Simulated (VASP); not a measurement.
Level of theory: PBE GGA, VASP's PBE PAW potentials (set 64) (plane waves; VASP).

The input files of a VASP run:

**INCAR**
```
SYSTEM = Pt, (111) planes slid
PREC = Normal; ENCUT = 400; LREAL = Auto
LASPH = .TRUE.; SYMPREC = 1E-4
EDIFF = 1E-5; NELM = 100; NELMIN = 4
ALGO = Normal; LMAXMIX = 6
ISMEAR = 1; SIGMA = 0.1
GGA = PE
IBRION = 2; NSW = 0; ISIF = 2
EDIFFG = -0.03
LWAVE = .TRUE.; LCHARG = .FALSE.
```

**KPOINTS**
```
Automatic mesh
0
Gamma
14 14 2
0 0 0
```

POSCAR:
```
Pt, (111) planes slid
1
    2.7718590000     0.0000000000     0.0000000000
   -1.3859290000     2.4005000000     0.0000000000
    0.3464820000     0.2000420000    20.3689170000
Pt
9
Direct
 -0.0000170000  -0.0000080000   0.0001000000
  0.6481310000   0.3240660000   0.1112110000
  0.2962800000   0.6481400000   0.2223220000
 -0.0555720000  -0.0277860000   0.3334330000
  0.5925760000   0.2962880000   0.4445440000
  0.2407240000   0.6203620000   0.5556560000
 -0.1111280000  -0.0555640000   0.6667670000
  0.5370200000   0.2685100000   0.7778780000
  0.1851690000   0.5925840000   0.8889890000
```

POTCAR, in this order: Pt (PBE.64 set). Program: vasp_std.

**Question.** What will the output report for the number of irreducible k-points (NKPTS), largest plane-wave count, number of space-group operations, FFT grid (NGX, NGY, NGZ)?

**Answer.** 
```json
{
 "number of irreducible k-points (NKPTS)": "114",
 "largest_plane_wave_count": "2503",
 "number_of_space_group_operations": "4",
 "FFT grid (NGX, NGY, NGZ)": "14 × 14 × 100"
}
```

The cell is a supercell, built from Pt (fcc). VASP warned that the highest band is occupied, so more bands are needed.
